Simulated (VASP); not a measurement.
# Screened Coulomb integrals of an active space by constrained RPA for 6 other small molecules

PBE, constrained RPA for the effective Coulomb interaction, VASP 6.6.1. k mesh: 1 × 1 × 1. Cutoff, mesh and other numerical settings are chosen for each system.

| System | SMILES | Target states | Screened Coulomb integral, mean over all pairs of target states (eV) | Bare Coulomb integral, mean over all pairs (eV) | Screened exchange between different states, mean (eV) | Bare exchange between different states, mean (eV) |
|---|---|---|---|---|---|---|
| LiH | [LiH] | HOMO and LUMO | 7.87 | 9.03 | 0.83 | 1.18 |
| ZnH₂ | [ZnH2] | HOMO and LUMO | ? | ? | ? | ? |
| GaH₃ | [GaH3] | HOMO-1 to LUMO | 7.20 | 8.80 | 0.38 | 0.63 |
| GeH₂ | [GeH2] | HOMO and LUMO | 7.21 | 9.72 | 0.48 | 0.72 |
| Li₂ | [Li][Li] | HOMO and LUMO | 6.67 | 6.92 | 1.26 | 1.29 |
| H₂Te | [TeH2] | HOMO and LUMO | 6.01 | 7.58 | 0.14 | 0.20 |

What does the same calculation give for ZnH₂?

## Answer

Screened Coulomb integral, mean over all pairs of target states (eV): 7.13; Bare Coulomb integral, mean over all pairs (eV): 8.61; Screened exchange between different states, mean (eV): 0.21; Bare exchange between different states, mean (eV): 0.29.

Limits: noted for LiH, ZnH₂, GaH₃, GeH₂, Li₂: the molecule sits in a small periodic box, whose images bear on all the integrals, and no larger one was tried.

## Input for Li₂

INCAR.step1:
```
  ALGO = Normal
  EDIFF = 1E-7
  ENCUT = 350
  GGA = PE
  ISMEAR = -1
  LASPH = True
  LCHARG = False
  LWAVE = True
  NELM = 150
  PREC = Accurate
  SIGMA = 0.02
```

INCAR.step2, as INCAR.step1 but for:
```
- ALGO = Normal
- NELM = 150
+ ALGO = Exact
+ LOPTICS = True
+ NBANDS = 121
+ NELM = 1
```

INCAR.step3:
```
  ALGO = CRPA
  ENCUT = 350
  ENCUTGW = 90
  GGA = PE
  ISMEAR = -1
  LASPH = True
  LCHARG = False
  LOCALIZED_BASIS = BLOCH
  LWAVE = False
  NBANDS = 124
  NCRPA_BANDS = 1 2
  NTARGET_STATES = 1 2
  PREC = Accurate
  PRECFOCK = Fast
  SIGMA = 0.02
```

KPOINTS:
```
k-points
0
Gamma
  1 1 1
```

POSCAR:
```
Li
1.0
    5.0000000000      0.0000000000      0.0000000000
    0.0000000000      5.0000000000      0.0000000000
    0.0000000000      0.0000000000      7.6700000000
Li
2
Direct
    0.5000000000      0.5000000000      0.3257561900
    0.5000000000      0.5000000000      0.6742438100
```

Commands (each step's output is kept before the next begins):
```
cat potpaw_PBE.64/Li_GW/POTCAR > POTCAR
cp INCAR.step1 INCAR
mpirun -np 4 vasp_std > vasp.out
cp INCAR.step2 INCAR
mpirun -np 4 vasp_std > vasp.out
cp INCAR.step3 INCAR
mpirun -np 4 vasp_std > vasp.out
```

Timing: 6 timed runs behind this (inputs of 2 to 4 atoms) took 18 s to 2.9 min of wall time each (median 78 s), on 4 MPI ranks of various Intel Xeon processors. The hosts were shared, so the times are rough.
